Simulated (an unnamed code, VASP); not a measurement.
# LiTa (LiTa in the B2 ordering) in two plane-wave programs

One calculation is typed for both programs; each brings its own data sets. How far apart do they land? The cell is generated by rule, not measured, and may not be a known phase. The cell is taken from a series of runs on this material, whose earlier steps may have relaxed, scaled, displaced or heated it; both programs get it as it stands.

Main program and level: unnamed code; plane waves, with VASP 6.6.1 beside it; PBE.

The structure was built from a prototype and need not be the compound's stable phase.

### Step 1. Set-up

The structure is cubic, space group Pm-3m (No. 221). The conventional cell has a = 3.106 Å, b = 3.106 Å, c = 3.106 Å, α = 90.00°, β = 90.00°, γ = 90.00°. Nearest to Li lie 8 Ta at 2.69 Å. Nearest to Ta lie 8 Li at 2.69 Å. Farther neighbours are not listed.

### Step 2. The unnamed code: relaxation of cell and atoms, PBE

The unnamed code runs on its PAW soft_1 files.

The relaxed volume is the usual yardstick between codes: in a stiff, nearly cubic crystal its relative difference is about their pressure difference at one cell divided by the bulk modulus.

File input.yaml:

```yaml
crystal:
  lattice:
    - [3.1064779622, 0.0, 0.0]
    - [0.0, 3.1064779622, 0.0]
    - [0.0, 0.0, 3.1064779622]
  atoms:
    - { symbol: Li, position: [0.0, 0.0, 0.0] }
    - { symbol: Ta, position: [0.5, 0.5, 0.5] }
kpoints:
  mp_grid: { grid: [10, 10, 10] }
hamiltonian:
  xc: pbe
  pseudopotentials: { kind: paw, paw: { folder: soft_1 } }
scf:
  occupations: { method: gaussian, width: 0.1 }
output:
  forces: true
  stress: true
  eigenvalues: true
relax:
  adjacent_minimum: "off"
  f_tol: 0.005
  max_steps: 80
  cell: { stress_tol: 0.05 }
```

The run is started by

```
> dft run input.yaml --threads 4 --pin off --max-ram 12288MiB --backend cpu --events-out ev --progress --plain --runs-dir out
```

Numbers of over 12 decimals in the logs are rounded to 6 here.

What it wrote:

```text
Engine: dft, aarch64-unknown-linux-gnu
Pseudopotentials: kind: paw
Pseudopotential: Li, paw, valence charge 3, recommended cutoff 420 eV (normal), soft_1/Li.paw
Pseudopotential: Ta, paw, valence charge 13, recommended cutoff 420 eV (normal), soft_1/Ta.paw
Functional definition: PBE
  parameter kappa = 0.804
  parameter beta = 0.066725
  exchange = pbe_x(kappa = kappa, mu = beta*pi^2/3)
  correlation = pbe_c(beta = beta)
Crystal: 2 atoms, lattice volume = 29.978 Å³
Basis set: ecut = 420 eV, 587 PW (Γ), exchange–correlation on 48×48×48 points (8 copies of the dense FFT grid, shifted against one another)
Bands: 12, of which v1, the nominal top of the filled ones, is band 8 counted from 1 (7 counted from 0)
Symmetry: 48 space group operations
Space group: Pm-3m (ITA 221), of the structure as read, at distance tolerance 3.1e-5 Å
k-points: 56 of 1000
Non-local potential: Li, projectors of the file, l = 0: 3, l = 1: 2, l = 2: 1
Non-local potential: Ta, projectors of the file, l = 0: 3, l = 1: 2, l = 2: 2, l = 3: 1
PAW form: soft (Blöchl's): semilocal exchange-correlation on the pseudo side does not see the compensation charge
PAW one-centre angular grid: Li, 110 points (default); XC on 96 Gauss nodes
PAW one-centre angular grid: Ta, 590 points (default); XC on 64 Gauss nodes
Initial density: superposition of atomic densities (chi_scale 0.1, normalization cell, long waves kept (reshape's long-wave potential 0.00 eV rms))
Initial wavefunctions: pseudopotential atomic-orbital guess
Functional: x = pbe(κ = 0.804, μ = 0.219515), c = pbe(β = 0.066725)
SCF iter   1: F=—  HF=-10137.162652 eV  |F-HF|=—  |Δ(HF+E_count)|=         —  Δρ=5.41e-2  dr2=1.46e0  ethr=3.10e-3  ⟨swp⟩=4.6  Hψ=3448  notcnv=0
preconditioner: auto → none  [metal: Δε(μ)=0.163 eV  Ē_g=5.369 eV  σ=0.100 eV  W_gap=0.49  n_scr=6 (ndim 8)  ℏωp=16.6 eV  f_vac=0.000  D(μ)=0.78/eV (n_scr^D=6)  sad-step TF]
SCF iter   2: F=—  HF=-10136.683951 eV  |F-HF|=—  |Δ(HF+E_count)|=   4.79e-1  Δρ=2.90e-2  dr2=3.86e-1  ethr=3.10e-3  ⟨swp⟩=2.3  Hψ=1415  notcnv=0
SCF iter   3: F=—  HF=-10136.566799 eV  |F-HF|=—  |Δ(HF+E_count)|=   1.17e-1  Δρ=3.00e-3  dr2=2.30e-3  ethr=2.41e-3  ⟨swp⟩=2.2  Hψ=1091  notcnv=0
SCF iter   4: F=—  HF=-10136.566738 eV  |F-HF|=—  |Δ(HF+E_count)|=   6.01e-5  Δρ=4.82e-4  dr2=1.09e-4  ethr=1.44e-5  ⟨swp⟩=2.1  Hψ=1168  notcnv=0
SCF iter   5: F=—  HF=-10136.566695 eV  |F-HF|=—  |Δ(HF+E_count)|=   4.34e-5  Δρ=7.04e-5  dr2=2.59e-6  ethr=6.79e-7  ⟨swp⟩=2.1  Hψ=910  notcnv=0
SCF iter   6: F=—  HF=-10136.566700 eV  |F-HF|=—  |Δ(HF+E_count)|=   4.80e-6  Δρ=1.11e-5  dr2=3.41e-8  ethr=6.25e-10  ⟨swp⟩=6.0  Hψ=3268  notcnv=0
SCF iter   7: F=-10136.566700 eV  HF=-10136.566700 eV  |F-HF|=2.80e-10  |Δ(HF+E_count)|=   1.31e-8  Δρ=1.08e-6  dr2=3.94e-10  ethr=2.13e-10  ⟨swp⟩=2.2  Hψ=2280  notcnv=0
SCF 1 converged in 7 iterations: F = -10136.566700 eV  dr2 = 3.94e-10
  greatest PAW one-centre occupation: 1.000 electrons in one spin orbital (limit 2), on the Li atom at site 0 (counted from 0), in its partial waves of l = 0
relax step   1: F+E_penalty+E_count = -10136.56669978 eV  Δ(F+E_penalty+E_count) = +0.000e0 eV  max|allowed force component| = 1.263e-29 eV/Å  Δτ_max = 0.0000 Å  P = +0.674 GPa  Ω = 29.978 Å³  (7 SCF iters, dr2 threshold 1.00e-7 eV, accepted)
[...]
relax step   2: F+E_penalty+E_count = -10136.56647904 eV  Δ(F+E_penalty+E_count) = +2.207e-4 eV  max|allowed force component| = 2.116e-30 eV/Å  Δτ_max = 0.0000 Å  P = -0.783 GPa  Ω = 30.401 Å³  energy of the carried Pulay correction = -5.565e-5 eV  (4 SCF iters, dr2 threshold 2.00e-7 eV, rejected (line search))
[...]
relax step   3: F+E_penalty+E_count = -10136.56707663 eV  Δ(F+E_penalty+E_count) = -3.769e-4 eV  max|allowed force component| = 1.586e-30 eV/Å  Δτ_max = 0.0000 Å  P = -0.007 GPa  Ω = 30.173 Å³  energy of the carried Pulay correction = -2.566e-5 eV  (5 SCF iters, accepted)
[...]
relax step   4: F+E_penalty+E_count = -10136.56710374 eV  Δ(F+E_penalty+E_count) = -2.711e-5 eV  max|allowed force component| = 1.052e-30 eV/Å  Δτ_max = 0.0000 Å  P = -0.007 GPa  Ω = 30.173 Å³  stress off target by 7.08e-3 GPa  SCF on the basis re-selected at this cell (its energy is not comparable with the rows above)  (4 SCF iters)
basis re-selected at this cell: Δ(F+E_penalty+E_count) = -2.711e-5 eV, ΔP = +0.000 GPa vs the last step (what re-selecting the basis moved, of the pressure what is left beyond the Pulay correction that the steps carried, after the strain that the cell walked since its last selection, with what the two solves' SCF thresholds leave and, on support functions, any second-order correction that the steps lacked; it is no m [...]
SCF converged after 4 iterations
Free energy (F): -10136.567104 eV
Harris-Foulkes:  -10136.567104 eV  (|F-HF|=2.73e-11)
Internal energy: -10136.559069 eV  (E = F + TS)
E sigma→0 (E₀):  -10136.563086 eV
Entropy (-TS):   -0.008035 eV (-4.018 meV/atom)
Fermi energy:    12.277613 eV
--- Per-component energies (eV) ---
  E_band       = -246.762478
  E_kinetic    = 408.132799
  E_local      = -827.919810  (includes V_loc(G=0)·N_el)
  E_nonlocal   = -30.090731
  E_hartree    = 283.382178
  E_xc         = -328.756711
  E_vxc        = -243.298264  (∫ρ·V_xc dr)
  E_paw        = -8328.645734  (= ΣΔE_a)
  E_vpaw       = -120.351156  (= ΣTr[D̂ρ^β])
  E_aug_tail   = 0.000346  (compensation charges beyond the density's cutoff)
  E_ewald      = -1312.661404
  E_smearing   = -0.008035  (= −TS)
  E_closure    = 0.000000  (closes the sum)
  Σ components = -10136.567104   (vs F -10136.567104, Δ=0.00e0)
--- Forces (eV/Å), atoms counted from 1 ---
  atom   1  Li    -0.00000000    -0.00000000     0.00000000
  atom   2  Ta    -0.00000000    -0.00000000     0.00000000
  max |Σ_I F_I| component: 2.10e-30 eV/Å
--- Stress (GPa, compression-positive) ---
       -0.007082       0.000000       0.000000
        0.000000      -0.007082       0.000000
        0.000000       0.000000      -0.007082
  P = ⅓ Tr σ = -0.0071 GPa (-0.071 kbar)
--- Band table (eV; the first three rows and the last of 56) ---
  k-point 0: bands = [... 4 lower, -21.9704, 5.7231, 10.3312, 10.3312, 15.8264, 15.8264, 15.8264, 19.7340]
  k-point 1: bands = [... 4 lower, -21.9674, 5.8949, 10.3943, 10.4464, 15.3973, 15.3973, 15.8517, 19.3670]
  k-point 2: bands = [... 4 lower, -21.9594, 6.3478, 10.5665, 10.7652, 14.5719, 14.5719, 15.9190, 18.6191]
  k-point 55: bands = [... 4 lower, -22.2465, 9.6459, 9.6459, 9.6459, 17.6998, 17.6998, 18.3877, 18.3877]
--- Relaxed structure (3 steps of the walk, 2 accepted, 1 SCFs on fresh bases) ---
  F+E_penalty+E_count = -10136.56710374 eV   max|allowed force component| = 1.052e-30 eV/Å   (the final SCF, on the basis selected at the relaxed cell)
  cell:  # Å, volume = 30.1725 Å³
    - [3.113177, 0, 0.0]
    - [0, 3.113177, 0.0]
    - [0.0, 0.0, 3.113177]
  atoms:
    - { symbol: Li, position: [0, 0, 0] }
    - { symbol: Ta, position: [0.5, 0.5, 0.5] }
```

It took 1.9 s on 4 threads of Arm Neoverse V1, shared host; peak memory 0.31 GiB.

Reading the cycles: dr2 is the Hartree energy of the density residual (eV), the measure of convergence; HF is the Harris–Foulkes estimate of the energy, which meets the free energy F at convergence.

### Step 3. VASP: relaxation of cell and atoms, PBE

The same cell, functional, mesh and smearing now go to VASP, with its own data sets.

Lines of VASP's logs that name or quote its potential files are left out.

File INCAR:

```
SYSTEM = LiTa
PREC = Accurate ; ENCUT = 600
EDIFF = 1E-6 ; ISMEAR = 0
SIGMA = 0.1 ; LREAL = .FALSE.
LASPH = .TRUE. ; NELM = 60
ALGO = Normal ; ISIF = 3
LWAVE = .FALSE. ; LCHARG = .FALSE.
GGA = PE ; IBRION = 2
NSW = 100 ; EDIFFG = -0.005
```

File POSCAR:

```
LiTa
1.0
    3.1064779622      0.0000000000      0.0000000000
    0.0000000000      3.1064779622      0.0000000000
    0.0000000000      0.0000000000      3.1064779622
Li Ta
1 1
Direct
    0.0000000000      0.0000000000      0.0000000000
    0.5000000000      0.5000000000      0.5000000000
```

File KPOINTS:

```
Automatic mesh
0
G
  10 10 10
  0 0 0
```

PAW data sets: Li_sv and Ta_pv (PBE family, release 64).

The run is started by

```
> mpirun -np 1 vasp_std > vasp.out
```

What it wrote:

```text
[banner, memory and clock lines left out]
POSCAR found type information on POSCAR LiTa
 POSCAR found :  2 types and       2 ions
 LDA part: xc-table for (Slater+PW92), standard interpolation
 POSCAR, INCAR and KPOINTS ok, starting setup
 FFT: planning ... GRIDC
 FFT: planning ... GRID_SOFT
 FFT: planning ... GRID
 WAVECAR not read
 entering main loop
N       E                     dE             d eps       ncg     rms          rms(c)
DAV:   1     0.746818698601E+02    0.74682E+02   -0.80488E+03  1232   0.142E+03
DAV:   2    -0.111016036149E+02   -0.85783E+02   -0.83687E+02  1406   0.296E+02
DAV:   3    -0.133701162969E+02   -0.22685E+01   -0.22229E+01  1609   0.427E+01
DAV:   4    -0.134982192061E+02   -0.12810E+00   -0.12789E+00  1674   0.929E+00
DAV:   5    -0.135013975925E+02   -0.31784E-02   -0.31781E-02  1673   0.118E+00    0.103E+01
DAV:   6    -0.124918632903E+02    0.10095E+01   -0.18748E+00  1326   0.115E+01    0.372E+00
DAV:   7    -0.123711289804E+02    0.12073E+00   -0.50847E-01  1504   0.571E+00    0.583E-01
DAV:   8    -0.123688547774E+02    0.22742E-02   -0.24505E-02  1339   0.151E+00    0.266E-01
DAV:   9    -0.123678823446E+02    0.97243E-03   -0.38384E-03  1306   0.570E-01    0.517E-02
DAV:  10    -0.123678820225E+02    0.32205E-06   -0.68287E-05  1516   0.779E-02    0.220E-02
DAV:  11    -0.123678781004E+02    0.39221E-05   -0.47894E-06  1484   0.237E-02    0.336E-03
DAV:  12    -0.123678785399E+02   -0.43952E-06   -0.15131E-07   669   0.498E-03
   1 F= -.12367879E+02 E0= -.12363850E+02  d E =-.123679E+02
       N       E                     dE             d eps       ncg     rms          rms(c)
DAV:   1    -0.123733723525E+02   -0.54943E-02   -0.13919E-01  1247   0.463E+00    0.502E-01
DAV:   2    -0.123686809901E+02    0.46914E-02   -0.10095E-02  1244   0.103E+00    0.163E-01
DAV:   3    -0.123681530041E+02    0.52799E-03   -0.16684E-03  1397   0.410E-01    0.780E-02
DAV:   4    -0.123681207631E+02    0.32241E-04   -0.15253E-04  1649   0.103E-01    0.126E-02
DAV:   5    -0.123681227679E+02   -0.20048E-05   -0.23727E-05  1442   0.401E-02    0.101E-02
DAV:   6    -0.123681229692E+02   -0.20128E-06   -0.71526E-07   735   0.829E-03
   2 F= -.12368123E+02 E0= -.12364079E+02  d E =-.244429E-03
       N       E                     dE             d eps       ncg     rms          rms(c)
DAV:   1    -0.123686543175E+02   -0.53155E-03   -0.12596E-02  1247   0.139E+00    0.151E-01
DAV:   2    -0.123682273200E+02    0.42700E-03   -0.90241E-04  1244   0.309E-01    0.495E-02
DAV:   3    -0.123681784438E+02    0.48876E-04   -0.15643E-04  1405   0.125E-01    0.239E-02
DAV:   4    -0.123681776841E+02    0.75966E-06   -0.14120E-05  1638   0.306E-02    0.367E-03
DAV:   5    -0.123681778789E+02   -0.19479E-06   -0.22753E-06  1009   0.131E-02
   3 F= -.12368178E+02 E0= -.12364137E+02  d E =-.299339E-03
[... lines that VASP prints between these steps are left out, but for these:]
 reached required accuracy - stopping structural energy minimisation
```

OUTCAR, selected parts (step 3):

```text
 ion  position               nearest neighbor table
   1  0.000  0.000  0.000-   2 2.69   2 2.69   2 2.69   2 2.69   2 2.69   2 2.69   2 2.69   2 2.69

   2  0.500  0.500  0.500-   1 2.69   1 2.69   1 2.69   1 2.69   1 2.69   1 2.69   1 2.69   1 2.69

----------------------------------------------------------------------------------------

  volume of cell :      29.9782

  direct lattice vectors                    reciprocal lattice vectors
     3.106477962  0.000000000  0.000000000     0.321907965  0.000000000  0.000000000
     0.000000000  3.106477962  0.000000000     0.000000000  0.321907965  0.000000000
     0.000000000  0.000000000  3.106477962     0.000000000  0.000000000  0.321907965

 Following reciprocal coordinates:
            Coordinates               Weight
  0.000000  0.000000  0.000000      1.000000
  0.100000  0.000000  0.000000      6.000000
  0.200000  0.000000  0.000000      6.000000
  0.300000  0.000000  0.000000      6.000000
  0.400000  0.000000  0.000000      6.000000
  0.500000  0.000000  0.000000      3.000000
  0.100000  0.100000  0.000000     12.000000
  0.200000  0.100000  0.000000     24.000000
  0.300000  0.100000  0.000000     24.000000
  0.400000  0.100000  0.000000     24.000000
  0.500000  0.100000  0.000000     12.000000
  0.200000  0.200000  0.000000     12.000000
  0.300000  0.200000  0.000000     24.000000
  0.400000  0.200000  0.000000     24.000000
  0.500000  0.200000  0.000000     12.000000
  0.300000  0.300000  0.000000     12.000000
  0.400000  0.300000  0.000000     24.000000
  0.500000  0.300000  0.000000     12.000000
  0.400000  0.400000  0.000000     12.000000
  0.500000  0.400000  0.000000     12.000000
  0.500000  0.500000  0.000000      3.000000
  0.100000  0.100000  0.100000      8.000000
  0.200000  0.100000  0.100000     24.000000
  0.300000  0.100000  0.100000     24.000000
 [... further k-points ...]
   k-points           NKPTS =     56   k-points in BZ     NKDIM =     56   number of bands    NBANDS=     11
[...]
band No.  band energies     occupation
      1     -40.1801      2.00000
      2     -30.1779      2.00000
      3     -30.0813      2.00000
      4     -30.0441      2.00000
      5      -1.4914      2.00000
      6       2.6373      2.00000
      7       2.8124      2.00000
      8       6.1580      0.00000
      9       6.5629      0.00000
     10       7.5750      0.00000
     11      10.8522      0.00000

 k-point     9 :       0.3000    0.1000    0.0000
  band No.  band energies     occupation
      1     -40.1787      2.00000
      2     -30.2857      2.00000
      3     -30.0715      2.00000
      4     -30.0344      2.00000
      5      -0.9059      2.00000
      6       2.8743      2.00000
      7       3.1821      2.00000
      8       5.4888      0.00000
      9       5.8450      0.00000
     10       7.6731      0.00000
     11      10.1853      0.00000

 k-point    10 :       0.4000    0.1000    0.0000
  band No.  band energies     occupation
      1     -40.1776      2.00000
      2     -30.3715      2.00000
      3     -30.0635      2.00000
      4     -30.0264      2.00000
      5      -0.4167      2.00000
      6       3.0942      2.00000
      7       3.3499      2.00000
      8       5.1936      0.00000
      9       5.3608      0.00000
     10       7.7611      0.00000
     11       9.8805      0.00000

 k-point    11 :       0.5000    0.1000    0.0000
  band No.  band energies     occupation
      1     -40.1772      2.00000
      2     -30.4039      2.00000
      3     -30.0605      2.00000
      4     -30.0235      2.00000
      5      -0.2231      2.00000
      6       3.1999      2.00000
      7       3.3327      2.00000
      8       5.1551      0.00000
      9       5.1921      0.00000
     10       7.7957      0.00000
     11       9.8450      0.00000

 [... further k-points ...]

------------------------ aborting loop because EDIFF is reached ----------------------------------------

  FORCE on cell =-STRESS in cart. coord.  units (eV):
  Direction    XX          YY          ZZ          XY          YZ          ZX
  --------------------------------------------------------------------------------------
  augment    36.70252    36.70252    36.70252     0.00000     0.00000     0.00000
  -------------------------------------------------------------------------------------
  Total        0.0020661      0.0020661      0.0020661     -0.0000000     -0.0000000     -0.0000000
  in kB        0.1098188      0.1098188      0.1098188     -0.0000000     -0.0000000     -0.0000000
  external PRESSURE =       0.1098188 kB  Pullay stress =       0.0000000 kB

 VOLUME and BASIS-vectors are now :
 -----------------------------------------------------------------------------
  energy-cutoff  :      600.00
  volume of cell :       30.14
      direct lattice vectors                 reciprocal lattice vectors
     3.112178298  0.000000000  0.000000000     0.321318351  0.000000000  0.000000000
    -0.000000000  3.112178298  0.000000000    -0.000000000  0.321318351 -0.000000000
    -0.000000000  0.000000000  3.112178298     0.000000000 -0.000000000  0.321318351

 POSITION                                       TOTAL-FORCE (eV/Angst)
 -----------------------------------------------------------------------------------
      0.00000      0.00000      0.00000         0.000000     -0.000000      0.000000
      1.55609      1.55609      1.55609        -0.000000      0.000000      0.000000
 -----------------------------------------------------------------------------------
    total drift:                                0.000000      0.000000      0.000000

  FREE ENERGIE OF THE ION-ELECTRON SYSTEM (eV)
  ---------------------------------------------------
  free  energy   TOTEN  =       -12.3681778789 eV

  energy  without entropy=      -12.3600962580  energy(sigma->0) =      -12.36413707

 reached required accuracy - stopping structural energy minimisation

[... 13 further parts left out ...]
```

CONTCAR:

```
LiTa
   1.00000000000000
     3.1121782981116723    0.0000000000000000    0.0000000000000000
    -0.0000000000000000    3.1121782981116723    0.0000000000000000
    -0.0000000000000000    0.0000000000000000    3.1121782981116723
  Li              Ta
     1     1
Direct
     0.0000000000000000    0.0000000000000000    0.0000000000000000
     0.5000000000000000    0.5000000000000000    0.5000000000000000
```

### Step 4. Comparison

Known differences besides the potentials themselves: the data sets hold 16 valence electrons in the unnamed code (on its PAW soft_1 files) and 14 in VASP; the cutoff is 420 eV in the unnamed code and 600 eV in VASP; the unnamed code adds a Pulay correction to the stress that steers its cell, VASP none. Total energies have different zeros and are not compared.

The two programs side by side:

```csv
quantity,unnamed code,VASP,difference
volume (Å³),30.17,30.14,+0.10 %
"edge a after relaxation, in the typed setting (Å)",3.113,3.112,+0.03 %
```

### Step 5. Results

```yaml
difference_in_volume_relaxation_of_cell_and_atoms_pbe: 0.096 %
```

What this shows: The difference in volume is 0.096 % (relaxation of cell and atoms, PBE), within the 1.2 % picked in this series as the mark of a large difference, as far as the stopping tolerances let one tell. The data sets hold unlike numbers of valence electrons (16 in the unnamed code and 14 in VASP), so part of the differences may come from the potentials. How closely two codes agree says nothing of how well the functional describes the real material.

[Lines on the potential files, build, host, timing and source positions are cut from VASP's logs without a mark.]

[Logs are printed without paths, hosts, clocks, repeated set-up lines and the standing remarks that a program may print on its own settings, such as how far it seeks lower states.]

[Hosts, paths, dates, database ids (printed as entryN), source tags and the programs' standing remarks are cut or masked in the printed files.]

[VASP runs that did not converge can be left out without a line of their own.]
